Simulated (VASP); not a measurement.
Output of a VASP run:

OUTCAR:
```
 ion  position               nearest neighbor table
   1  0.000  0.000  0.000-   2 2.35   2 2.35   2 2.35   2 2.35   2 2.35   2 2.35
   2  0.500  0.500  0.500-   1 2.35   1 2.35   1 2.35   1 2.35   1 2.35   1 2.35
  LATTYP: Found a face centered cubic cell.
 ALAT       =     4.6990502936
 Subroutine PRICEL returns:
 Original cell was already a primitive cell.
 Subroutine GETGRP returns: Found 48 space group operations
The static configuration has the point symmetry O_h .
The dynamic configuration has the point symmetry O_h .
 Subroutine INISYM returns: Found 48 space group operations
 Subroutine IBZKPT returns following result:
 Found     35 irreducible k-points:

 Following reciprocal coordinates:
            Coordinates               Weight
  0.000000  0.000000  0.000000      1.000000
  0.111111  0.000000  0.000000      8.000000
  0.222222  0.000000  0.000000      8.000000
  0.333333  0.000000  0.000000      8.000000
  0.444444  0.000000  0.000000      8.000000
  0.111111  0.111111  0.000000      6.000000
  0.222222  0.111111  0.000000     24.000000
  0.333333  0.111111  0.000000     24.000000
  0.444444  0.111111  0.000000     24.000000
 -0.444444  0.111111  0.000000     24.000000
 -0.333333  0.111111  0.000000     24.000000
 -0.222222  0.111111  0.000000     24.000000
 -0.111111  0.111111  0.000000     12.000000
  0.222222  0.222222  0.000000      6.000000
  0.333333  0.222222  0.000000     24.000000
  0.444444  0.222222  0.000000     24.000000
 -0.444444  0.222222  0.000000     24.000000
 -0.333333  0.222222  0.000000     24.000000
 -0.222222  0.222222  0.000000     12.000000
  0.333333  0.333333  0.000000      6.000000
  0.444444  0.333333  0.000000     24.000000
 -0.444444  0.333333  0.000000     24.000000
 -0.333333  0.333333  0.000000     12.000000
  0.444444  0.444444  0.000000      6.000000
 -0.444444  0.444444  0.000000     12.000000
  0.333333  0.222222  0.111111     24.000000
  0.444444  0.222222  0.111111     48.000000
 -0.444444  0.222222  0.111111     48.000000
  0.444444  0.333333  0.111111     24.000000
 -0.444444  0.333333  0.111111     48.000000
 -0.333333  0.333333  0.111111     48.000000
 -0.222222  0.333333  0.111111     24.000000
 -0.444444  0.444444  0.111111     24.000000
 -0.333333  0.444444  0.111111     24.000000
 -0.333333  0.444444  0.222222     24.000000
   k-points           NKPTS =     35   k-points in BZ     NKDIM =     35   number of bands    NBANDS=     11
   number of dos      NEDOS =    301   number of ions     NIONS =      2
   total plane-waves  NPLWV =  21952
   dimension x,y,z NGX =    28 NGY =   28 NGZ =   28
   dimension x,y,z NGXF=    56 NGYF=   56 NGZF=   56
   ions per type =               1   1
   PREC   = accura    normal or accurate (medium, high low for compatibility)
   ISTART =      0    job   : 0-new  1-cont  2-samecut
   ICHARG =      2    charge: 1-file 2-atom 10-const
   ISPIN  =      1    spin polarized calculation?
   LNONCOLLINEAR =      F non collinear calculations
   LSORBIT =      F    spin-orbit coupling
   INIWAV =      1    electr: 0-lowe 1-rand  2-diag
   ENCUT  =  520.0 eV  38.22 Ry    6.18 a.u.   6.18  6.18  6.18*2*pi/ulx,y,z
   NELM   =    100;   NELMIN=  2; NELMDL= -5     # of ELM steps
   EDIFF  = 0.1E-07   stopping-criterion for ELM
   LREAL  =      F    real-space projection
   NLSPLINE    = F    spline interpolate recip. space projectors
   LMAXMIX     =    6 max onsite mixed and CHGCAR
   VOSKOWN=      0    Vosko Wilk Nusair interpolation
   EDIFFG = -.1E-02   stopping-criterion for IOM
   NSW    =     30    number of steps for IOM
   NBLOCK =      1;   KBLOCK =     30    inner block; outer block
   IBRION =      1    ionic relax: 0-MD 1-quasi-New 2-CG
   NFREE  =      0    steps in history (QN), initial steepest desc. (CG)
   ISIF   =      2    stress and relaxation
   ISYM   =      2    0-nonsym 1-usesym 2-fastsym
   TEIN   =    0.0    initial temperature
   TEBEG  =    0.0;   TEEND  =   0.0 temperature during run
...
```

**OSZICAR**
```
       N       E                     dE             d eps       ncg     rms          rms(c)
DAV:   1     0.396173418905E+02    0.39617E+02   -0.69897E+03  1196   0.150E+03
DAV:   2    -0.166260498708E+02   -0.56243E+02   -0.53037E+02  1360   0.515E+02
DAV:   3    -0.194766221726E+02   -0.28506E+01   -0.28367E+01  1282   0.101E+02
DAV:   4    -0.195191194687E+02   -0.42497E-01   -0.42447E-01  1198   0.614E+00
DAV:   5    -0.195196137716E+02   -0.49430E-03   -0.49296E-03  1191   0.458E-01    0.299E+01
DAV:   6    -0.176213735561E+02    0.18982E+01   -0.13280E+01  1340   0.381E+01    0.251E+01
DAV:   7    -0.175517159367E+02    0.69658E-01   -0.58415E-01  1354   0.864E+00    0.157E+01
DAV:   8    -0.175485413099E+02    0.31746E-02   -0.46219E-02  1230   0.455E+00    0.203E+00
DAV:   9    -0.175476285593E+02    0.91275E-03   -0.36269E-03  1302   0.560E-01    0.506E-01
DAV:  10    -0.175476598410E+02   -0.31282E-04   -0.41639E-04  1374   0.277E-01    0.111E-01
DAV:  11    -0.175476530739E+02    0.67671E-05   -0.51289E-05  1421   0.869E-02    0.850E-03
DAV:  12    -0.175476527085E+02    0.36538E-06   -0.14072E-06  1236   0.119E-02    0.671E-03
DAV:  13    -0.175476527050E+02    0.34719E-08   -0.39553E-08   919   0.235E-03
   1 F= -.17547653E+02 E0= -.17547622E+02  d E =-.175477E+02
```

**OUTCAR**
```
------------------------ aborting loop because EDIFF is reached ----------------------------------------
  FORCE on cell =-STRESS in cart. coord.  units (eV):
  Direction    XX          YY          ZZ          XY          YZ          ZX
  --------------------------------------------------------------------------------------
  Total       -0.0014022     -0.0014022     -0.0014022      0.0000000      0.0000000      0.0000000
  in kB       -0.0866059     -0.0866059     -0.0866059      0.0000000      0.0000000      0.0000000
  external PRESSURE =      -0.0866059 kB  Pullay stress =       0.0000000 kB
  volume of cell :       25.94
      direct lattice vectors                 reciprocal lattice vectors
     0.000000000  2.349525147  2.349525147    -0.212808959  0.212808959  0.212808959
     2.349525147  0.000000000  2.349525147     0.212808959 -0.212808959  0.212808959
     2.349525147  2.349525147  0.000000000     0.212808959  0.212808959 -0.212808959
  FREE ENERGIE OF THE ION-ELECTRON SYSTEM (eV)
  ---------------------------------------------------
  free  energy   TOTEN  =       -17.5476527050 eV

  energy  without entropy=      -17.5475910904  energy(sigma->0) =      -17.54762190

 reached required accuracy - stopping structural energy minimisation
```
(Selected blocks of OUTCAR.)

File POSCAR:
```
LuN
1
    0.0000000000     2.3495251468     2.3495251468
    2.3495251468     0.0000000000     2.3495251468
    2.3495251468     2.3495251468     0.0000000000
Lu N
1 1
Direct
  0.0000000000   0.0000000000   0.0000000000
  0.5000000000   0.5000000000   0.5000000000
```

**Question.** Reconstruct the remaining input files.

**Answer.** One answer among several that fit: the input of the run itself, PBEsol GGA, plane waves, VASP's PBE PAW potentials (set 64).

**INCAR**
```
# general
SYSTEM =LuN
PREC   =Accurate
ENCUT  =520
LREAL  =.False.
LASPH  =.True.

# electronic loop
EDIFF  =1E-8
NELM   =100
ALGO   =Normal
LMAXMIX=6

# smearing
ISMEAR =0
SIGMA  =0.05

# functional
GGA    =PS

# ions
IBRION =1
NSW    =30
ISIF   =2
EDIFFG =-0.001

# output
LWAVE  =.False.
LCHARG =.False.
```

### KPOINTS
```
Automatic mesh
0
Gamma
9 9 9
0 0 0
```

POTCAR, in this order: Lu_3 N (PBE.64 set). Program: vasp_std.

The structure comes from a computed database's LuN entry (Fm-3m); how it stands against other phases isn't given here. It was relaxed first. The start is the result of an earlier pass.
